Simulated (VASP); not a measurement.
Data:

```xyz
8
Lattice="2.7474 0.0000 0.0000 -1.3737 2.3793 0.0000 0.0000 0.0000 32.6445" Properties=species:S:1:pos:R:3 pbc="T T T"
Tc     1.3737     0.7931    10.8205
Tc     0.0000     1.5862     8.6198
Tc     1.3737     0.7931    15.2219
Tc     0.0000     1.5862    13.0212
Tc     1.3737     0.7931    19.6233
Tc     0.0000     1.5862    17.4226
Tc     1.3737     0.7931    24.0247
Tc     0.0000     1.5862    21.8240
```

These are PBE GGA, VASP's PBE PAW potentials (set 64) (plane waves; VASP) values and carry that method's errors. Run with PREC = Normal, EDIFF = 1E-5, 400 eV cut-off, 12×12×1 Γ-centred mesh, first-order Methfessel-Paxton smearing of 0.10 eV, potentials Tc_pv.

Problem. The ions are relaxed. Give the cell that the relaxation ends in.

Solution. 
```xyz
8
Lattice="2.7474 0.0000 0.0000 -1.3737 2.3793 0.0000 0.0000 0.0000 32.6445" Properties=species:S:1:pos:R:3 pbc="T T T"
Tc     1.3737     0.7931    10.7353
Tc     0.0000     1.5862     8.6892
Tc     1.3737     0.7931    15.1697
Tc     0.0000     1.5862    13.0605
Tc     1.3737     0.7931    19.5840
Tc     0.0000     1.5862    17.4748
Tc     1.3737     0.7931    23.9553
Tc     0.0000     1.5862    21.9092
```

Problem. How much energy does the relaxation gain?

Solution. The energy (σ→0) changes by -33.2 meV/atom, in 7 ionic steps.

```tsv
step	E(σ→0) (eV)	max force (eV/Å)	pressure (GPa)	volume (Å³)
1	-80.7367	1.351	-3.45	213.39
2	-80.9664	0.452	-2.20	213.39
3	-80.9852	0.449	-1.55	213.39
4	-81.0011	0.097	-1.39	213.39
5	-81.0017	0.063	-1.35	213.39
6	-81.0017	0.057	-1.36	213.39
7	-81.0021	0.028	-1.44	213.39
```

The cell is a thin slab with vacuum, built from Tc (hcp): (001) face.
